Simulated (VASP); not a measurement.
Calculation: PBE GGA, VASP's PBE PAW potentials (set 64) (plane waves; VASP).

A VASP calculation is set up with these files.

**POSCAR**
```
MgBr2
1
    3.8745251914     0.0000000000     0.0000000000
   -1.9372625956     3.3554372288     0.0000000000
    0.0000000000     0.0000000000     7.1805435142
Mg Br
1 2
Direct
  0.0000000000   0.0000000000   0.0000000000
  0.3333330000   0.6666670000   0.2100652298
  0.6666670000   0.3333330000   0.7899347702
```

INCAR:
```
! general
SYSTEM   =  MgBr2
PREC     =  Accurate
ENCUT    =  400
LREAL    =  .False.
LASPH    =  .True.

! electronic loop
EDIFF    =  1E-6
NELM     =  100
ALGO     =  Normal
LMAXMIX  =  4

! smearing
ISMEAR   =  0
SIGMA    =  0.05

! functional
GGA      =  PE

! output
LWAVE    =  .False.
LCHARG   =  .True.
```

**KPOINTS**
```
Automatic mesh
0
Gamma
6 6 3
0 0 0
```

POTCAR, in this order: Mg Br (PBE.64 set). Program: vasp_std.

Output

File OSZICAR:
```
       N       E                     dE             d eps       ncg     rms          rms(c)
DAV:   1     0.842855606780E+02    0.84286E+02   -0.54031E+03   408   0.854E+02
DAV:   2    -0.265611580523E+01   -0.86942E+02   -0.80724E+02   624   0.165E+02
DAV:   3    -0.947395877455E+01   -0.68178E+01   -0.67915E+01   512   0.547E+01
DAV:   4    -0.955601117728E+01   -0.82052E-01   -0.82014E-01   484   0.720E+00
DAV:   5    -0.955717314881E+01   -0.11620E-02   -0.11619E-02   532   0.842E-01    0.374E+00
DAV:   6    -0.934773724334E+01    0.20944E+00   -0.30669E-01   412   0.318E+00    0.240E+00
DAV:   7    -0.931807666833E+01    0.29661E-01   -0.15801E-01   456   0.235E+00    0.906E-01
DAV:   8    -0.931848229653E+01   -0.40563E-03   -0.92875E-03   484   0.705E-01    0.708E-02
DAV:   9    -0.931849912147E+01   -0.16825E-04   -0.40833E-04   496   0.167E-01    0.528E-02
DAV:  10    -0.931852955394E+01   -0.30432E-04   -0.53501E-05   484   0.573E-02    0.252E-02
DAV:  11    -0.931853606491E+01   -0.65110E-05   -0.11150E-05   476   0.245E-02    0.621E-03
DAV:  12    -0.931853699099E+01   -0.92608E-06   -0.20099E-06   364   0.106E-02
   1 F= -.93185370E+01 E0= -.93185370E+01  d E =-.207011E-13
```

**OUTCAR**
```
------------------------ aborting loop because EDIFF is reached ----------------------------------------
  FORCE on cell =-STRESS in cart. coord.  units (eV):
  Direction    XX          YY          ZZ          XY          YZ          ZX
  --------------------------------------------------------------------------------------
  Total        0.0110383      0.0110383     -0.0309884      0.0000000      0.0000000     -0.0000000
  in kB        0.1894463      0.1894463     -0.5318444      0.0000000      0.0000000     -0.0000000
  external PRESSURE =      -0.0509839 kB  Pullay stress =       0.0000000 kB
  volume of cell :       93.35
      direct lattice vectors                 reciprocal lattice vectors
     3.874525191  0.000000000  0.000000000     0.258096141  0.149011877  0.000000000
    -1.937262596  3.355437229  0.000000000     0.000000000  0.298023754  0.000000000
     0.000000000  0.000000000  7.180543514     0.000000000  0.000000000  0.139265224
 POSITION                                       TOTAL-FORCE (eV/Angst)
 -----------------------------------------------------------------------------------
      0.00000      0.00000      0.00000         0.000000      0.000000      0.000000
     -0.00000      2.23696      1.50838         0.000000     -0.000000     -0.006935
      1.93726      1.11848      5.67216        -0.000000      0.000000      0.006935
 -----------------------------------------------------------------------------------
    total drift:                               -0.000000      0.000000      0.000000
  FREE ENERGIE OF THE ION-ELECTRON SYSTEM (eV)
  ---------------------------------------------------
  free  energy   TOTEN  =        -9.3185369910 eV

  energy  without entropy=       -9.3185369910  energy(sigma->0) =       -9.31853699
```
(Selected blocks of OUTCAR.)

Without a dispersion term in the relaxation, distances and binding between the weakly bound layers, chains or molecules are unreliable, and so is what depends on them.

The structure comes from a computed database's MgBr2 entry (P-3m1); how it stands against other phases isn't given here. It was relaxed first, which changed the volume by +13 %.
